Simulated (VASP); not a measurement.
# HoSbTe3 in VASP: a series of runs, part 4 of 4

VASP 6.6.1. Earlier steps stand in the parts before.

### Step 6. Relaxation of cell and atoms, PBE

Contents of INCAR:

```
SYSTEM = HoSbTe3
PREC = Accurate
ENCUT = 500
EDIFF = 1E-7
ISMEAR = 0
SIGMA = 0.1
LREAL = .FALSE.
LASPH = .TRUE.
NELM = 200
ALGO = Normal
ISIF = 3
LWAVE = .FALSE.
LCHARG = .FALSE.
GGA = PE
IBRION = 2
NSW = 100
EDIFFG = -0.01
GGA_COMPAT = .FALSE.
NELMIN = 4
LMAXMIX = 6
```

Contents of KPOINTS:

```
Automatic mesh
0
G
  6 6 8
  0 0 0
```

Contents of POSCAR:

```
HoSbTe3
1.0
    6.4547144861      0.0000000000      0.0000000000
   -3.2273572431      5.5899467192      0.0000000000
    0.0000000000      0.0000000000      5.7403811002
Ho Sb Te
1 1 3
Direct
    0.0000000000      0.0000000000      0.5000000000
    0.0000000000      0.0000000000      0.0000000000
    0.5000000000      0.0000000000      0.0000000000
    0.0000000000      0.5000000000      0.0000000000
    0.5000000000      0.5000000000      0.0000000000
```

Potentials or basis: VASP PAW PBE potentials, release 64 (Ho_3, Sb, Te), 4f in core.

Run with:

```
$ cat potpaw_PBE.64/Ho_3/POTCAR potpaw_PBE.64/Sb/POTCAR potpaw_PBE.64/Te/POTCAR > POTCAR
$ mpirun -np 1 vasp_std > vasp.out
```

OUTCAR:

```text
SYSTEM = HoSbTe3
   PREC = Accurate
   ENCUT = 500
   EDIFF = 1E-7
   ISMEAR = 0
   LREAL = .FALSE.
   LASPH = .TRUE.
   NELM = 200
   ISIF = 3
   GGA = PE
   IBRION = 2
   NSW = 100
   EDIFFG = -0.01
   NELMIN = 4

 ion  position               nearest neighbor table
   1  0.000  0.000  0.500-   2 2.87   2 2.87
   2  0.000  0.000  0.000-   1 2.87   1 2.87   3 3.23   3 3.23   5 3.23   5 3.23   4 3.23   4 3.23

   3  0.500  0.000  0.000-   2 3.23   2 3.23   4 3.23   4 3.23   5 3.23   5 3.23
   4  0.000  0.500  0.000-   5 3.23   5 3.23   3 3.23   3 3.23   2 3.23   2 3.23
   5  0.500  0.500  0.000-   4 3.23   4 3.23   2 3.23   2 3.23   3 3.23   3 3.23

  LATTYP: Found a hexagonal cell.
 ALAT       =     6.4547144861
 C/A-ratio  =     0.8893315285

  Lattice vectors:

 A1 = (   6.4547144861,   0.0000000000,   0.0000000000)
 A2 = (  -3.2273572431,   5.5899467192,   0.0000000000)
 A3 = (   0.0000000000,   0.0000000000,   5.7403811002)

Analysis of symmetry for initial positions (statically):
=====================================================================
 Subroutine PRICEL returns:
 Original cell was already a primitive cell.

 Routine SETGRP: Setting up the symmetry group for a
 hexagonal supercell.

 Subroutine GETGRP returns: Found 24 space group operations
 (whereof 24 operations were pure point group operations)
 out of a pool of 24 trial point group operations.

The static configuration has the point symmetry D_6h.

Analysis of symmetry for dynamics (positions and initial velocities):
=====================================================================
 Subroutine PRICEL returns:
 Original cell was already a primitive cell.

 Routine SETGRP: Setting up the symmetry group for a
 hexagonal supercell.

 Subroutine GETGRP returns: Found 24 space group operations
 (whereof 24 operations were pure point group operations)
 out of a pool of 24 trial point group operations.

The dynamic configuration has the point symmetry D_6h.

 Subroutine INISYM returns: Found 24 space group operations
 (whereof 24 operations are pure point group operations),
 and found     1 'primitive' translations

----------------------------------------------------------------------------------------

                                     Primitive cell

  volume of cell :     207.1216

  direct lattice vectors                    reciprocal lattice vectors
     6.454714486  0.000000000  0.000000000     0.154925520  0.089446291  0.000000000
    -3.227357243  5.589946719  0.000000000     0.000000000  0.178892582  0.000000000
     0.000000000  0.000000000  5.740381100     0.000000000  0.000000000  0.174204462

  length of vectors
     6.454714486  6.454714486  5.740381100     0.178892582  0.178892582  0.174204462

  position of ions in fractional coordinates (direct lattice)
     0.000000000  0.000000000  0.500000000
     0.000000000  0.000000000  0.000000000
     0.500000000  0.000000000  0.000000000
     1.000000000  0.500000000  0.000000000
     0.500000000  0.500000000  0.000000000

  ion indices of the primitive-cell ions
   primitive index   ion index
                 1           1
[... 29 lines left out ...]
 Found     35 irreducible k-points:

 Following reciprocal coordinates:
            Coordinates               Weight
  0.000000  0.000000  0.000000      1.000000
  0.166667  0.000000  0.000000      6.000000
  0.333333  0.000000  0.000000      6.000000
  0.500000  0.000000  0.000000      3.000000
  0.166667  0.166667  0.000000      6.000000
  0.333333  0.166667  0.000000     12.000000
[... 16 lines left out ...]
  0.166667  0.000000  0.375000     12.000000
  0.333333  0.000000  0.375000     12.000000
 [... further k-points ...]
   k-points           NKPTS =     35   k-points in BZ     NKDIM =     35   number of bands    NBANDS=     20
   number of dos      NEDOS =    301   number of ions     NIONS =      5
   total plane-waves  NPLWV =  96768
   dimension x,y,z NGX =    48 NGY =   48 NGZ =   42
   dimension x,y,z NGXF=    96 NGYF=   96 NGZF=   84
   ions per type =               1   1   3
   NGX,Y,Z   is equivalent  to a cutoff of  12.36, 12.36, 12.16 a.u.
   NGXF,Y,Z  is equivalent  to a cutoff of  24.73, 24.73, 24.33 a.u.
 SYSTEM =  HoSbTe3
   PREC   = accura    normal or accurate (medium, high low for compatibility)
   ISTART =      0    job   : 0-new  1-cont  2-samecut
   ICHARG =      2    charge: 1-file 2-atom 10-const
   ISPIN  =      1    spin polarized calculation?
   LNONCOLLINEAR =      F non collinear calculations
   LSORBIT =      F    spin-orbit coupling
   LASPH  =      T    aspherical Exc in radial PAW
   ENCUT  =  500.0 eV  36.75 Ry    6.06 a.u.  11.77 11.77 10.47*2*pi/ulx,y,z
   NELM   =    200;   NELMIN=  4; NELMDL= -5     # of ELM steps
   EDIFF  = 0.1E-06   stopping-criterion for ELM
   LREAL  =      F    real-space projection
   EDIFFG = -.1E-01   stopping-criterion for IOM
   NSW    =    100    number of steps for IOM
   IBRION =      2    ionic relax: 0-MD 1-quasi-New 2-CG
   NFREE  =      1    steps in history (QN), initial steepest desc. (CG)
   ISIF   =      3    stress and relaxation
   ISYM   =      2    0-nonsym 1-usesym 2-fastsym
   POTIM  = 0.5000    time-step for ionic-motion
   TEBEG  =    0.0;   TEEND  =   0.0 temperature during run
   PSTRESS=    0.0 pullay stress
   NELECT =      32.0000    total number of electrons
   NUPDOWN=      -1.0000    fix difference up-down
   EMIN   =  10.00;   EMAX   =-10.00  energy-range for DOS
   EFERMI =   0.00;   METHOD = LEGACY
   ISMEAR =     0;   SIGMA  =   0.10  broadening in eV -4-tet -1-fermi 0-gaus
   EFERMI_NEDOS =   21; number of points for ismear=-14 and -15
   IALGO  =     38    algorithm
   IMIX   =      4    mixing-type and parameters
     AMIX     =   0.40;   BMIX     =  1.00
     AMIX_MAG =   1.60;   BMIX_MAG =  1.00
  volume/ion in A,a.u.               =      41.42       279.55
  Fermi-wavevector in a.u.,A,eV,Ry     =   0.878449  1.660027 10.499234  0.771672
  Thomas-Fermi vector in A             =   1.998536
   LORBIT       =      0    0 simple, 1 ext, 2 COOP (PROOUT), +10 PAW based schemes
   GGA     = PE    functional components
   LHFCALC =     F    Hartree Fock is set to
   AEXX    =    0.0000 exact exchange contribution
   IVDW    =     0    specifies the selected vdW correction
   LEPSILON=     F    determine dielectric tensor
   LRPA    =     F    only Hartree local field effects (RPA)
 conjugate gradient relaxation of ions
 non-spin polarized calculation
 Gauss-broadening in eV      SIGMA  =   0.10
  energy-cutoff  :      500.00
  volume of cell :      207.12
 maximum number of plane-waves:      5295
 NGX is ok and might be reduce to    48
   NGX = 23   NGY = 23   NGZ = 21

--------------------------------------- Ionic step        1  -------------------------------------------

 number of electron      31.9999998 magnetization

 Free energy of the ion-electron system (eV)
  ---------------------------------------------------
  ext. energy  EPLUGINS =         0.00000000
  ---------------------------------------------------
  free energy    TOTEN  =       -16.66709933 eV

  energy without entropy =      -16.66076502  energy(sigma->0) =      -16.66393218

------------------------ aborting loop because EDIFF is reached ----------------------------------------

  FORCE on cell =-STRESS in cart. coord.  units (eV):
  Direction    XX          YY          ZZ          XY          YZ          ZX
  --------------------------------------------------------------------------------------
  -------------------------------------------------------------------------------------
  Total        1.1587064      1.1587064     -0.1146444     -0.0000000     -0.0000000      0.0000000
  in kB        8.9631062      8.9631062     -0.8868250     -0.0000000     -0.0000000      0.0000000
  external PRESSURE =       5.6797958 kB  Pullay stress =       0.0000000 kB
[... 65 lines left out ...]
--------------------------------------- Ionic step        3  -------------------------------------------

 number of electron      31.9999998 magnetization

 Free energy of the ion-electron system (eV)
  ---------------------------------------------------
  ext. energy  EPLUGINS =         0.00000000
  ---------------------------------------------------
  free energy    TOTEN  =       -16.67594676 eV

  energy without entropy =      -16.66966902  energy(sigma->0) =      -16.67280789

 E-fermi :   3.6890     XC(G=0):  -7.9949

 val. band max:        3.6353749807   @ k =   0.3333   0.3333   0.0000
 cond. band min:       3.7016165117   @ k =   0.1667   0.1667   0.1250
 fundamental gap:      0.0662415311
 Fermi energy:         3.6889669486

 k-point     1 :       0.0000    0.0000    0.0000
  band No.  band energies     occupation
      1     -22.5878      2.00000
      2     -22.5878      2.00000
      3     -22.2010      2.00000
      4      -9.0729      2.00000
      5      -6.3304      2.00000
      6      -6.3304      2.00000
[... 541 lines left out ...]
     19       4.6562      0.00000
     20       4.8580      0.00000

 [... further k-points ...]
[... 5 lines left out ...]
  --------------------------------------------------------------------------------------
  -------------------------------------------------------------------------------------
  Total        0.0039068      0.0039068      0.0078358     -0.0000000      0.0000000      0.0000000
  in kB        0.0297831      0.0297831      0.0597357     -0.0000000      0.0000000      0.0000000
  external PRESSURE =       0.0397673 kB  Pullay stress =       0.0000000 kB
[... 20 lines left out ...]
  FREE ENERGIE OF THE ION-ELECTRON SYSTEM (eV)
  ---------------------------------------------------
  free  energy   TOTEN  =       -16.6759467575 eV

  energy  without entropy=      -16.6696690156  energy(sigma->0) =      -16.67280789

 reached required accuracy - stopping structural energy minimisation
```

It took 6.9 min on 1 thread of Intel Xeon Platinum 8488C (Sapphire Rapids), shared host; peak memory 0.42 GiB.

Results:

```
Free energy                           : -16.6759 eV
Relaxed volume                        : 42.03 Å³/atom
Relaxed cell                          : a = 6.504 Å, b = 6.504 Å, c = 5.736 Å, α = 90.00°, β = 90.00°, γ = 120.00°
Space group after relaxing (to 0.1 Å) : P6/mmm (No. 191)
Energy gained by relaxing             : 1.8 meV/atom
Ionic steps                           : 3
Pressure after relaxing               : 0.0 GPa
Band gap on the k mesh                : zero (bands 16 and 17 overlap by 1.84 eV)
```

The path:
| step | energy change (eV) | largest force (eV/Å) | pressure (GPa) | volume (Å³) |
| --- | --- | --- | --- | --- |
| 1 | 0.0000 | 0.0000 | 0.57 | 207.12 |
| 2 | -0.0071 | 0.0000 | -0.23 | 211.54 |
| 3 | -0.0088 | 0.0000 | 0.00 | 210.17 |

Final structure:
```yaml
crystal:
  lattice:
    - [6.50446, 0.00000, 0.00000]
    - [-3.25223, 5.63302, 0.00000]
    - [0.00000, 0.00000, 5.73600]
  atoms:
    - { symbol: Ho, position: [0.00000, 0.00000, 0.50000] }
    - { symbol: Sb, position: [0.00000, 0.00000, 0.00000] }
    - { symbol: Te, position: [0.50000, 0.00000, 0.00000] }
    - { symbol: Te, position: [0.00000, 0.50000, 0.00000] }
    - { symbol: Te, position: [0.50000, 0.50000, 0.00000] }
```

Caveat: spin-orbit coupling is left out, which moves the levels of the heavy elements; the 4f electrons are frozen in the core, so they carry no moment and show no levels.

### Step 7. Summary

```csv
task,cell,k mesh,gap on the mesh (eV),pressure (GPa),relaxed volume (Å³/atom)
single point,"a = 6.455, b = 6.455, c = 5.740 Å, angles 90.0, 90.0, 120.0°, 5 atoms, atomic positions A",3 × 3 × 4,none,0.2,-
single point,"a = 6.470, b = 6.470, c = 5.807 Å, angles 90.0, 90.0, 120.0°, 5 atoms, atomic positions B",6 × 6 × 2,none,0.0,-
relaxation of cell and atoms,"relaxed from a = 6.470, b = 6.470, c = 5.807 Å, angles 90.0, 90.0, 120.0°, 5 atoms, atomic positions A",3 × 3 × 4,none,0.0,41.59
single point,"a = 6.509, b = 6.509, c = 5.729 Å, angles 90.0, 90.0, 120.0°, 5 atoms, atomic positions A",6 × 6 × 8,none,0.0,-
relaxation of cell and atoms,"relaxed from a = 6.455, b = 6.455, c = 5.740 Å, angles 90.0, 90.0, 120.0°, 5 atoms, atomic positions A",6 × 6 × 8,none,0.0,42.03
```

Alike in all rows: level PBE; potentials or basis VASP PAW PBE potentials, release 64 (Ho_3, Sb, Te), 4f in core; no spin polarisation; cutoff (eV) 500; smearing gaussian 0.1 eV.

Caveats: some runs use coarse meshes; spin-orbit coupling is left out, which moves the levels of the heavy elements; the 4f electrons are frozen in the core, so they carry no moment and show no levels.

Absolute energies hang on the potentials; compare differences alone.

The gap in the log of VASP goes by the Fermi energy; the results here count the filled bands.